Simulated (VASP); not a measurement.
# TaO2 (P-3m1) in VASP: further runs

Runs on TaO2. Level: r2SCAN. Tasks: single point.

Program: VASP 6.6.1. These are calculated values, not measurements. Logs are shortened: lines on timing, memory, paths and dates and some standing lists are left out, and cuts for length are marked.

### Step 1. The cell of the first run

It takes space group P-3m1 (No. 164, trigonal). Conventional cell: a = 3.017 Å, b = 3.017 Å, c = 4.800 Å, α = 90.00°, β = 90.00°, γ = 120.00°. Within 2.7 Å of Ta (site symmetry -3m) lie 6 O at 2.04 Å. O (site symmetry 3m) has 3 Ta at 2.04 Å and 3 O at 2.75 Å within 2.8 Å.

### Step 2. Single point, r2SCAN

The input, POSCAR:

```
TaO2
1.0
    3.0167833399      0.0000000000      0.0000000000
   -1.5083916699      2.6126110100      0.0000000000
    0.0000000000      0.0000000000      4.8001438449
Ta O
1 2
Direct
    0.0000000000      0.0000000000      0.0000000000
    0.3333333333      0.6666666667      0.2215345428
    0.6666666667      0.3333333333      0.7784654572
```

The input, INCAR.step1:

```
PREC = Accurate
ENCUT = 520
ISMEAR = 0
SIGMA = 0.1
LREAL = F
LASPH = T
NELM = 60
NBANDS = 18
GGA = PE
ALGO = Normal
EDIFF = 1E-4
LWAVE = T
LCHARG = F
```

The input, INCAR.step2:

```
PREC = Accurate
ENCUT = 520
EDIFF = 1E-6
ISMEAR = 0
SIGMA = 0.1
LREAL = F
LASPH = T
NELM = 60
ALGO = Normal
ISIF = 2
LWAVE = F
LCHARG = F
METAGGA = R2SCAN
LMIXTAU = T
NBANDS = 18
ISTART = 1
```

The input, KPOINTS:

```
regular mesh
0
Gamma
  18 18 10
```

Potentials or basis: VASP PAW PBE potentials, release 64 (Ta_pv, O).

Command:

```
$ cat potpaw_PBE.64/Ta_pv/POTCAR potpaw_PBE.64/O/POTCAR > POTCAR
$ cp INCAR.step1 INCAR
$ mpirun -np 1 vasp_std > vasp.out
$ cp INCAR.step2 INCAR
$ mpirun -np 1 vasp_std > vasp.out
```

OUTCAR:

```text
PREC = Accurate
   ENCUT = 520
   EDIFF = 1E-6
   ISMEAR = 0
   LREAL = F
   LASPH = T
   NELM = 60
   ISIF = 2
   METAGGA = R2SCAN
   ISTART = 1

 ion  position               nearest neighbor table
   1  0.000  0.000  0.000-   2 2.04   3 2.04   2 2.04   3 2.04   3 2.04   2 2.04
   2  0.333  0.667  0.222-   1 2.04   1 2.04   1 2.04
   3  0.667  0.333  0.778-   1 2.04   1 2.04   1 2.04

  LATTYP: Found a hexagonal cell.
 ALAT       =     3.0167833399
 C/A-ratio  =     1.5911463649

  Lattice vectors:

 A1 = (   3.0167833399,   0.0000000000,   0.0000000000)
 A2 = (  -1.5083916699,   2.6126110100,   0.0000000000)
 A3 = (   0.0000000000,   0.0000000000,   4.8001438449)

Analysis of symmetry for initial positions (statically):
=====================================================================
 Subroutine PRICEL returns:
 Original cell was already a primitive cell.

 Routine SETGRP: Setting up the symmetry group for a
 hexagonal supercell.

 Subroutine GETGRP returns: Found 12 space group operations
 (whereof 12 operations were pure point group operations)
 out of a pool of 24 trial point group operations.

The static configuration has the point symmetry D_3d.

Analysis of symmetry for dynamics (positions and initial velocities):
=====================================================================
 Subroutine PRICEL returns:
 Original cell was already a primitive cell.

 Routine SETGRP: Setting up the symmetry group for a
 hexagonal supercell.

 Subroutine GETGRP returns: Found 12 space group operations
 (whereof 12 operations were pure point group operations)
 out of a pool of 24 trial point group operations.

The dynamic configuration has the point symmetry D_3d.

 Subroutine INISYM returns: Found 12 space group operations
 (whereof 12 operations are pure point group operations),
 and found     1 'primitive' translations

----------------------------------------------------------------------------------------

                                     Primitive cell

  volume of cell :      37.8332

  direct lattice vectors                    reciprocal lattice vectors
     3.016783340  0.000000000  0.000000000     0.331478892  0.191379428  0.000000000
    -1.508391670  2.612611010  0.000000000     0.000000000  0.382758855  0.000000000
     0.000000000  0.000000000  4.800143845     0.000000000  0.000000000  0.208327090

  length of vectors
     3.016783340  3.016783340  4.800143845     0.382758855  0.382758855  0.208327090
[... 83 lines left out ...]
   EDIFF  = 0.1E-05   stopping-criterion for ELM
   LREAL  =      F    real-space projection
   EDIFFG = 0.1E-04   stopping-criterion for IOM
   NSW    =      0    number of steps for IOM
   IBRION =     -1    ionic relax: 0-MD 1-quasi-New 2-CG
   NFREE  =      0    steps in history (QN), initial steepest desc. (CG)
   ISIF   =      2    stress and relaxation
   ISYM   =      2    0-nonsym 1-usesym 2-fastsym
   POTIM  = 0.5000    time-step for ionic-motion
   TEBEG  =    0.0;   TEEND  =   0.0 temperature during run
   PSTRESS=    0.0 pullay stress
   NELECT =      23.0000    total number of electrons
   NUPDOWN=      -1.0000    fix difference up-down
   EMIN   =  10.00;   EMAX   =-10.00  energy-range for DOS
   EFERMI =   0.00;   METHOD = LEGACY
   ISMEAR =     0;   SIGMA  =   0.10  broadening in eV -4-tet -1-fermi 0-gaus
   EFERMI_NEDOS =   21; number of points for ismear=-14 and -15
   IALGO  =     38    algorithm
   IMIX   =      4    mixing-type and parameters
     AMIX     =   0.40;   BMIX     =  1.00
     AMIX_MAG =   1.60;   BMIX_MAG =  1.00
  volume/ion in A,a.u.               =      12.61        85.10
  Fermi-wavevector in a.u.,A,eV,Ry     =   1.386840  2.620748 26.168433  1.923326
  Thomas-Fermi vector in A             =   2.511118
   LORBIT       =      0    0 simple, 1 ext, 2 COOP (PROOUT), +10 PAW based schemes
   METAGGA = R2SCAN    functional components
   LHFCALC =     F    Hartree Fock is set to
   AEXX    =    0.0000 exact exchange contribution
   IVDW    =     0    specifies the selected vdW correction
   LEPSILON=     F    determine dielectric tensor
   LRPA    =     F    only Hartree local field effects (RPA)
 non-spin polarized calculation
 Gauss-broadening in eV      SIGMA  =   0.10
  energy-cutoff  :      520.00
  volume of cell :       37.83
 maximum number of plane-waves:      1041
 NGX is ok and might be reduce to    24
   NGX = 11   NGY = 11   NGZ = 17

 number of electron      23.0000002 magnetization

 Free energy of the ion-electron system (eV)
  ---------------------------------------------------
  ext. energy  EPLUGINS =         0.00000000
  ---------------------------------------------------
  free energy    TOTEN  =       -67.84996594 eV

  energy without entropy =      -67.83569628  energy(sigma->0) =      -67.84283111

 E-fermi :   5.0729     XC(G=0): -11.5317

 val. band max:        5.0700424628   @ k =   0.1111   0.0556   0.5000
 cond. band min:       5.0741978890   @ k =   0.0556  -0.0000   0.3000
 fundamental gap:      0.0041554262
 Fermi energy:         5.0728685255

 k-point     1 :       0.0000    0.0000    0.0000
  band No.  band energies     occupation
      1     -33.0642      2.00000
      2     -32.7030      2.00000
      3     -32.7030      2.00000
      4     -18.1776      2.00000
      5     -16.0041      2.00000
      6      -4.0941      2.00000
[... 481 lines left out ...]
      5     -16.1443      2.00000
      6      -4.1809      2.00000
[... 10 lines left out ...]
     17      13.7334      0.00000
     18      13.7949      0.00000

 [... further k-points ...]

------------------------ aborting loop because EDIFF is reached ----------------------------------------

  FORCE on cell =-STRESS in cart. coord.  units (eV):
  Direction    XX          YY          ZZ          XY          YZ          ZX
  --------------------------------------------------------------------------------------
  -------------------------------------------------------------------------------------
  Total        2.8303186      2.8303186      2.2870761      0.0000000      0.0000000      0.0000000
  in kB      119.8595865    119.8595865     96.8541135      0.0000000      0.0000000      0.0000000
  external PRESSURE =     112.1910955 kB  Pullay stress =       0.0000000 kB

 VOLUME and BASIS-vectors are now :
 -----------------------------------------------------------------------------
  energy-cutoff  :      520.00
  volume of cell :       37.83
      direct lattice vectors                 reciprocal lattice vectors
     3.016783340  0.000000000  0.000000000     0.331478892  0.191379428  0.000000000
    -1.508391670  2.612611010  0.000000000     0.000000000  0.382758855  0.000000000
     0.000000000  0.000000000  4.800143845     0.000000000  0.000000000  0.208327090

 POSITION                                       TOTAL-FORCE (eV/Angst)
 -----------------------------------------------------------------------------------
      0.00000      0.00000      0.00000        -0.000000      0.000000      0.000000
     -0.00000      1.74174      1.06340        -0.000000     -0.000000      1.066849
      1.50839      0.87087      3.73675         0.000000      0.000000     -1.066849
 -----------------------------------------------------------------------------------
    total drift:                                0.000000     -0.000000      0.000000

  FREE ENERGIE OF THE ION-ELECTRON SYSTEM (eV)
  ---------------------------------------------------
  free  energy   TOTEN  =       -67.8499659372 eV

  energy  without entropy=      -67.8356962763  energy(sigma->0) =      -67.84283111
```

OUTCAR.step1:

```text
PREC = Accurate
   ENCUT = 520
   ISMEAR = 0
   LREAL = F
[... 731 lines left out ...]
      0.00000      0.00000      0.00000        -0.000000      0.000000      0.000000
     -0.00000      1.74174      1.06340        -0.000000      0.000000      1.426526
      1.50839      0.87087      3.73675         0.000000     -0.000000     -1.426526
 -----------------------------------------------------------------------------------
    total drift:                                0.000000     -0.000000     -0.000000

  FREE ENERGIE OF THE ION-ELECTRON SYSTEM (eV)
  ---------------------------------------------------
  free  energy   TOTEN  =       -28.5047998500 eV

  energy  without entropy=      -28.4906799526  energy(sigma->0) =      -28.49773990
```

Wall time 11 min (1 thread of Intel Xeon 8259CL, shared host); peak memory 0.33 GiB.

Results:

```yaml
Free_energy: -67.8500 eV
Pressure: 11.2 GPa
Largest_force: 1.067 eV/Å
Band_gap_on_the_k_mesh: zero (an odd number of electrons rules out a gap without spin polarisation)
```

Forces in eV/Å, atoms in the order of the input:
```
Ta   0.000  0.000  0.000
O    0.000  0.000  1.067
O    0.000  0.000 -1.067
```

Caveat: the cell stands under pressure; the PAW data sets were made with another functional, which shifts forces and pressure a little; spin-orbit coupling is left out, which moves the levels of the heavy elements; an odd number of electrons without spin polarisation forces a metal; a magnetic or distorted state may lie lower.

### Step 3. Single point, r2SCAN

This run uses another cell than the first one, of 13.04 Å³/atom.

The input, POSCAR:

```
TaO2
1.0
    3.0351492543      0.0000000000      0.0000000000
   -1.5175746271      2.6285163585      0.0000000000
    0.0000000000      0.0000000000      4.9020348588
Ta O
1 2
Direct
    0.0000000000      0.0000000000      0.0000000000
    0.3333333333      0.6666666667      0.2243173134
    0.6666666667      0.3333333333      0.7756826866
```

The input, INCAR.step1:

```
SYSTEM = TaO2
PREC = Accurate
ENCUT = 520
ISMEAR = 0
SIGMA = 0.1
LREAL = .FALSE.
LASPH = .TRUE.
NELM = 80
NBANDS = 18
GGA = PE
ALGO = Normal
EDIFF = 1E-4
LWAVE = .TRUE.
LCHARG = .FALSE.
```

The input, INCAR.step2:

```
SYSTEM = TaO2
PREC = Accurate
ENCUT = 520
EDIFF = 1E-7
ISMEAR = 0
SIGMA = 0.1
LREAL = .FALSE.
LASPH = .TRUE.
NELM = 80
ALGO = Normal
ISIF = 2
LWAVE = .FALSE.
LCHARG = .FALSE.
METAGGA = R2SCAN
LMIXTAU = .TRUE.
NBANDS = 18
ISTART = 1
```

The input, KPOINTS:

```
regular mesh
0
G
  18 18 10
  0 0 0
```

Potentials or basis: VASP PAW PBE potentials, release 64 (Ta_pv, O).

Command:

```
$ cat potpaw_PBE.64/Ta_pv/POTCAR potpaw_PBE.64/O/POTCAR > POTCAR
$ cp INCAR.step1 INCAR
$ mpirun -np 1 vasp_std > vasp.out
$ cp INCAR.step2 INCAR
$ mpirun -np 1 vasp_std > vasp.out
```

Run time: 12 min. Hardware: 1 thread of Intel Xeon 8259CL, shared host; peak memory 0.34 GiB.

It converged, with:

```
Free energy            : -67.9123 eV
Pressure               : 1.3 GPa
Largest force          : 0.092 eV/Å
Band gap on the k mesh : zero (an odd number of electrons rules out a gap without spin polarisation)
```

Forces in eV/Å, atoms in the order of the input:
```
Ta   0.000  0.000  0.000
O    0.000  0.000  0.092
O    0.000  0.000 -0.092
```

Stress tensor (GPa, compression positive):
```
1.67 0.00 0.00
0.00 1.67 0.00
0.00 0.00 0.66
```

Levels at points of the mesh, in eV from the Fermi level:
```
           k point  band 8  band 9  band 10  band 11  band 12  band 13  band 14  band 15
(0.00, 0.00, 0.00)   -8.02   -4.59    -4.59    -4.47     0.10     0.10     1.76     2.78
(0.50, 0.00, 0.00)   -6.57   -6.28    -5.34    -5.28    -0.67     2.38     2.68     5.80
(0.00, 0.00, 0.50)   -7.99   -5.68    -4.64    -4.64     0.07     0.07     1.78     4.56
(0.50, 0.00, 0.50)   -6.68   -6.36    -5.15    -4.75    -0.68     2.47     2.67     5.63
```

Caveat: the PAW data sets were made with another functional, which shifts forces and pressure a little; spin-orbit coupling is left out, which moves the levels of the heavy elements; an odd number of electrons without spin polarisation forces a metal; a magnetic or distorted state may lie lower.

### Step 4. Single point, r2SCAN

This run uses another cell than the first one, of 13.14 Å³/atom.

The input, POSCAR:

```
TaO2
1.0
    3.0581142750      0.0000000000      0.0000000000
   -1.5290571375      2.6484046498      0.0000000000
    0.0000000000      0.0000000000      4.8659074121
Ta O
1 2
Direct
    0.0000000000      0.0000000000      0.0000000000
    0.3333333333      0.6666666667      0.2215345428
    0.6666666667      0.3333333333      0.7784654572
```

The input, INCAR.step1:

```
  PREC = Accurate
  ENCUT = 520
  ISMEAR = 0
  SIGMA = 0.1
  LREAL = False
  LASPH = True
  NELM = 100
  NBANDS = 18
  GGA = PE
  ALGO = Normal
  EDIFF = 1E-4
  LWAVE = True
  LCHARG = False
```

The input, INCAR.step2:

```
  PREC = Accurate
  ENCUT = 520
  EDIFF = 1E-7
  ISMEAR = 0
  SIGMA = 0.1
  LREAL = False
  LASPH = True
  NELM = 100
  ALGO = Normal
  ISIF = 2
  LWAVE = False
  LCHARG = True
  METAGGA = R2SCAN
  LMIXTAU = True
  LELF = True
  LVHAR = True
  NBANDS = 18
  ISTART = 1
```

The input, KPOINTS:

```
Automatic mesh
0
Gamma
  18 18 10
```

Potentials or basis: VASP PAW PBE potentials, release 64 (Ta_pv, O).

Command:

```
$ cat potpaw_PBE.64/Ta_pv/POTCAR potpaw_PBE.64/O/POTCAR > POTCAR
$ cp INCAR.step1 INCAR
$ mpirun -np 1 vasp_std > vasp.out
$ cp INCAR.step2 INCAR
$ mpirun -np 1 vasp_std > vasp.out
```

OUTCAR:

```text
PREC = Accurate
   ENCUT = 520
   EDIFF = 1E-7
   ISMEAR = 0
   LREAL = False
   LASPH = True
   NELM = 100
   ISIF = 2
   METAGGA = R2SCAN
   ISTART = 1

 ion  position               nearest neighbor table
   1  0.000  0.000  0.000-   2 2.07   3 2.07   2 2.07   3 2.07   3 2.07   2 2.07
   2  0.333  0.667  0.222-   1 2.07   1 2.07   1 2.07
   3  0.667  0.333  0.778-   1 2.07   1 2.07   1 2.07

  LATTYP: Found a hexagonal cell.
[... 700 lines left out ...]

  FORCE on cell =-STRESS in cart. coord.  units (eV):
  Direction    XX          YY          ZZ          XY          YZ          ZX
  --------------------------------------------------------------------------------------
  -------------------------------------------------------------------------------------
  Total        0.0388779      0.0388779      0.4655059      0.0000000      0.0000000      0.0000000
  in kB        1.5805621      1.5805621     18.9249129      0.0000000      0.0000000      0.0000000
  external PRESSURE =       7.3620124 kB  Pullay stress =       0.0000000 kB

 VOLUME and BASIS-vectors are now :
 -----------------------------------------------------------------------------
  energy-cutoff  :      520.00
  volume of cell :       39.41
      direct lattice vectors                 reciprocal lattice vectors
     3.058114275  0.000000000  0.000000000     0.326998899  0.188792902  0.000000000
    -1.529057137  2.648404650  0.000000000     0.000000000  0.377585804  0.000000000
     0.000000000  0.000000000  4.865907412     0.000000000  0.000000000  0.205511514

 POSITION                                       TOTAL-FORCE (eV/Angst)
 -----------------------------------------------------------------------------------
      0.00000      0.00000      0.00000         0.000000      0.000000      0.000000
     -0.00000      1.76560      1.07797        -0.000000      0.000000      0.242015
      1.52906      0.88280      3.78794         0.000000     -0.000000     -0.242015
 -----------------------------------------------------------------------------------
    total drift:                                0.000000     -0.000000      0.000000

  FREE ENERGIE OF THE ION-ELECTRON SYSTEM (eV)
  ---------------------------------------------------
  free  energy   TOTEN  =       -67.9091082810 eV

  energy  without entropy=      -67.8944502139  energy(sigma->0) =      -67.90177925
```

OUTCAR.step1:

```text
PREC = Accurate
   ENCUT = 520
   ISMEAR = 0
   LREAL = False
   LASPH = True
[... 730 lines left out ...]
      0.00000      0.00000      0.00000        -0.000000      0.000000      0.000000
     -0.00000      1.76560      1.07797        -0.000000     -0.000000      0.615713
      1.52906      0.88280      3.78794         0.000000      0.000000     -0.615713
 -----------------------------------------------------------------------------------
    total drift:                                0.000000     -0.000000      0.000000

  FREE ENERGIE OF THE ION-ELECTRON SYSTEM (eV)
  ---------------------------------------------------
  free  energy   TOTEN  =       -28.6069546316 eV

  energy  without entropy=      -28.5924539755  energy(sigma->0) =      -28.59970430
```

OSZICAR.step1:

```text
N       E                     dE             d eps       ncg     rms          rms(c)
DAV:   1     0.172077963671E+03    0.17208E+03   -0.12852E+04 11880   0.124E+03
DAV:   2    -0.257673117480E+02   -0.19785E+03   -0.19383E+03 14814   0.350E+02
DAV:   3    -0.334929718149E+02   -0.77257E+01   -0.76460E+01 14418   0.687E+01
DAV:   4    -0.335561909751E+02   -0.63219E-01   -0.63121E-01 14550   0.667E+00
DAV:   5    -0.335566952044E+02   -0.50423E-03   -0.50419E-03 13810   0.582E-01    0.274E+01
DAV:   6    -0.288635125679E+02    0.46932E+01   -0.23008E+01 12364   0.390E+01    0.109E+01
DAV:   7    -0.286579408063E+02    0.20557E+00   -0.16912E+00 12396   0.102E+01    0.846E+00
DAV:   8    -0.286213891992E+02    0.36552E-01   -0.32685E-01 13096   0.549E+00    0.254E+00
DAV:   9    -0.286077347078E+02    0.13654E-01   -0.26873E-02 12724   0.158E+00    0.294E-01
DAV:  10    -0.286069992156E+02    0.73549E-03   -0.62499E-03 14312   0.660E-01    0.627E-02
DAV:  11    -0.286069546316E+02    0.44584E-04   -0.46116E-04 12874   0.163E-01
   1 F= -.28606955E+02 E0= -.28599704E+02  d E =-.145007E-01
```

Run time: 16 min. Hardware: 1 thread of Intel Xeon 8259CL, shared host; peak memory 0.34 GiB.

What came out:

```yaml
Free_energy: -67.9091 eV
Pressure: 0.7 GPa
Largest_force: 0.242 eV/Å
Band_gap_on_the_k_mesh: zero (an odd number of electrons rules out a gap without spin polarisation)
```

Forces in eV/Å, atoms in the order of the input:
```
Ta   0.000  0.000  0.000
O    0.000  0.000  0.242
O    0.000  0.000 -0.242
```

Levels at points of the mesh, in eV from the Fermi level:
```
           k point  band 9  band 10  band 11  band 12  band 13  band 14  band 15  band 16
(0.00, 0.00, 0.00)   -4.69    -4.69    -4.53     0.03     0.03     1.76     2.75     5.44
(0.50, 0.00, 0.00)   -6.35    -5.41    -5.41    -0.60     2.11     2.48     5.66     6.23
(0.00, 0.00, 0.50)   -5.74    -4.75    -4.75     0.00     0.00     1.76     4.60     5.57
(0.50, 0.00, 0.50)   -6.34    -5.29    -4.81    -0.58     2.22     2.48     5.49     6.14
```

Caveat: the PAW data sets were made with another functional, which shifts forces and pressure a little; spin-orbit coupling is left out, which moves the levels of the heavy elements; an odd number of electrons without spin polarisation forces a metal; a magnetic or distorted state may lie lower.

### Step 5. Summary

| cell | gap on the mesh (eV) | pressure (GPa) | largest force (eV/Å) |
| --- | --- | --- | --- |
| a = 3.017, b = 3.017, c = 4.800 Å, angles 90.0, 90.0, 120.0°, 3 atoms, atomic positions A | none | 11.2 | 1.07 |
| a = 3.035, b = 3.035, c = 4.902 Å, angles 90.0, 90.0, 120.0°, 3 atoms, atomic positions B | none | 1.3 | 0.09 |
| a = 3.058, b = 3.058, c = 4.866 Å, angles 90.0, 90.0, 120.0°, 3 atoms, atomic positions A | none | 0.7 | 0.24 |

Alike in all rows: task single point; level r2SCAN; potentials or basis VASP PAW PBE potentials, release 64 (Ta_pv, O); no spin polarisation; k mesh 18 × 18 × 10; cutoff (eV) 520; smearing gaussian 0.1 eV.

Caveats: the PAW data sets were made with another functional, which shifts forces and pressure a little; spin-orbit coupling is left out, which moves the levels of the heavy elements; an odd number of electrons without spin polarisation forces a metal; a magnetic or distorted state may lie lower; the cell stands under pressure (at least some runs).

Total energies depend on the potentials used, so only differences within one code and one set of settings carry meaning.
